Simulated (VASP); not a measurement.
Computed with PBE GGA, VASP's PBE PAW potentials (set 64) (plane waves; VASP).

VASP input:

### KPOINTS
```
k-points along high-symmetry lines
15
Line-mode
Reciprocal
  0.000000   0.000000   0.000000 ! GAMMA
  0.500000   0.000000   0.500000 ! X

  0.500000   0.000000   0.500000 ! X
  0.625000   0.250000   0.625000 ! U

  0.375000   0.375000   0.750000 ! K
  0.000000   0.000000   0.000000 ! GAMMA

  0.000000   0.000000   0.000000 ! GAMMA
  0.500000   0.500000   0.500000 ! L

  0.500000   0.500000   0.500000 ! L
  0.500000   0.250000   0.750000 ! W

  0.500000   0.250000   0.750000 ! W
  0.500000   0.000000   0.500000 ! X
```

POSCAR:
```
TaC
3.1668320
  0.0000000000   0.7071066883   0.7071066883
  0.7071066883   0.0000000000   0.7071066883
  0.7071066883   0.7071066883   0.0000000000
Ta C
1 1
Cartesian
  0.0000000000   0.0000000000   0.0000000000
  0.7071066883   0.7071066883   0.7071066883
```

### INCAR
```
SYSTEM = TaC
PREC = Accurate
ENCUT = 520
EDIFF = 1E-7
NELM = 100
ALGO = Normal
LREAL = .FALSE.
LASPH = .TRUE.
ISMEAR = 0
SIGMA = 0.05
GGA = PE
LMAXMIX = 6
LWAVE = .FALSE.
LCHARG = .FALSE.
LORBIT = 11
ICHARG = 11
```

POTCAR, in this order: Ta_pv C (PBE.64 set). Program: vasp_std. Read from the step before: CHGCAR.

What VASP printed:

### OUTCAR
```
 ion  position               nearest neighbor table
   1  0.000  0.000  0.000-   2 2.24   2 2.24   2 2.24   2 2.24   2 2.24   2 2.24
   2  0.500  0.500  0.500-   1 2.24   1 2.24   1 2.24   1 2.24   1 2.24   1 2.24
  LATTYP: Found a face centered cubic cell.
 ALAT       =     4.4785761756
 Subroutine PRICEL returns:
 Original cell was already a primitive cell.
 Subroutine GETGRP returns: Found 48 space group operations
The static configuration has the point symmetry O_h .
The dynamic configuration has the point symmetry O_h .
 Subroutine INISYM returns: Found 48 space group operations
   k-points           NKPTS =     90   k-points in BZ     NKDIM =     90   number of bands    NBANDS=     11
   number of dos      NEDOS =    301   number of ions     NIONS =      2
   total plane-waves  NPLWV =  13824
   dimension x,y,z NGX =    24 NGY =   24 NGZ =   24
   dimension x,y,z NGXF=    48 NGYF=   48 NGZF=   48
   ions per type =               1   1
   PREC   = accura    normal or accurate (medium, high low for compatibility)
   ISTART =      0    job   : 0-new  1-cont  2-samecut
   ICHARG =     11    charge: 1-file 2-atom 10-const
   ISPIN  =      1    spin polarized calculation?
   LNONCOLLINEAR =      F non collinear calculations
   LSORBIT =      F    spin-orbit coupling
   INIWAV =      1    electr: 0-lowe 1-rand  2-diag
   ENCUT  =  520.0 eV  38.22 Ry    6.18 a.u.   5.89  5.89  5.89*2*pi/ulx,y,z
   NELM   =    100;   NELMIN=  2; NELMDL= -5     # of ELM steps
   EDIFF  = 0.1E-06   stopping-criterion for ELM
   LREAL  =      F    real-space projection
   NLSPLINE    = F    spline interpolate recip. space projectors
   LMAXMIX     =    6 max onsite mixed and CHGCAR
   VOSKOWN=      0    Vosko Wilk Nusair interpolation
   EDIFFG = 0.1E-05   stopping-criterion for IOM
   NSW    =      0    number of steps for IOM
   NBLOCK =      1;   KBLOCK =      1    inner block; outer block
   IBRION =     -1    ionic relax: 0-MD 1-quasi-New 2-CG
   NFREE  =      0    steps in history (QN), initial steepest desc. (CG)
   ISIF   =      2    stress and relaxation
   ISYM   =      2    0-nonsym 1-usesym 2-fastsym
   TEIN   =    0.0    initial temperature
   TEBEG  =    0.0;   TEEND  =   0.0 temperature during run
...
```

### OSZICAR
```
       N       E                     dE             d eps       ncg     rms          rms(c)
DAV:   1     0.784974503238E+02    0.78497E+02   -0.83949E+03  1980   0.133E+03
DAV:   2    -0.161400146853E+02   -0.94637E+02   -0.90849E+02  2285   0.313E+02
DAV:   3    -0.192025416714E+02   -0.30625E+01   -0.29204E+01  2576   0.469E+01
DAV:   4    -0.192817406513E+02   -0.79199E-01   -0.74877E-01  2352   0.566E+00
DAV:   5    -0.192840286850E+02   -0.22880E-02   -0.22454E-02  2509   0.688E-01
DAV:   6    -0.192841459552E+02   -0.11727E-03   -0.11725E-03  2484   0.970E-02
DAV:   7    -0.192841481044E+02   -0.21491E-05   -0.21489E-05  2463   0.123E-02
DAV:   8    -0.192841481608E+02   -0.56424E-07   -0.57551E-07  1939   0.218E-03
   1 F= -.19284148E+02 E0= -.19283670E+02  d E =-.955372E-03
```

**OUTCAR**
```
 val. band max:        7.5502602346   @ k =   0.0357   0.0357   0.0357

 cond. band min:       7.6004624636   @ k =   0.5000   0.1250   0.6250



 k-point     1 :       0.0000    0.0000    0.0000
  band No.  band energies     occupation
      1     -26.8785      2.00000
      2     -26.8785      2.00000
      3     -26.8785      2.00000
      4      -6.4716      2.00000
      5       6.9325      2.00000
      6       6.9325      2.00000
      7       6.9325      2.00000
      8       7.7661      0.00000
      9       7.7661      0.00000
     10       7.7661      0.00000
     11       8.8740      0.00000

 k-point     2 :       0.0357    0.0000    0.0357
  band No.  band energies     occupation
      1     -26.8869      2.00000
      2     -26.8814      2.00000
      3     -26.8814      2.00000
      4      -6.4245      2.00000
      5       6.7640      2.00000
      6       6.7640      2.00000
      7       6.8724      2.00000
      8       7.0724      2.00000
      9       7.9987      0.00000
     10       7.9987      0.00000
     11       8.8940      0.00000

 k-point     3 :       0.0714    0.0000    0.0714
  band No.  band energies     occupation
      1     -26.9115      2.00000
      2     -26.8902      2.00000
      3     -26.8902      2.00000
      4      -6.2857      2.00000
      5       6.0530      2.00000
      6       6.4805      2.00000
      7       6.4805      2.00000
      8       6.7009      2.00000
      9       8.4716      0.00000
     10       8.4716      0.00000
     11       8.9537      0.00000

 k-point     4 :       0.1071    0.0000    0.1071
  band No.  band energies     occupation
      1     -26.9506      2.00000
      2     -26.9044      2.00000
      3     -26.9044      2.00000
      4      -6.0639      2.00000
      5       5.0654      2.00000
      6       6.2267      2.00000
      7       6.2267      2.00000
      8       6.4409      2.00000
      9       9.0310      0.00000
     10       9.0310      0.00000
...
```

The density is held fixed in this step, so its total energy and stress have no physical meaning. Unless said otherwise, spin-orbit coupling is left out, though it shifts the bands of the heavy elements here.

The compound is TaC in the rock salt structure. It was relaxed first. The electron count is odd and the run is not spin-polarised, which forces a metal.
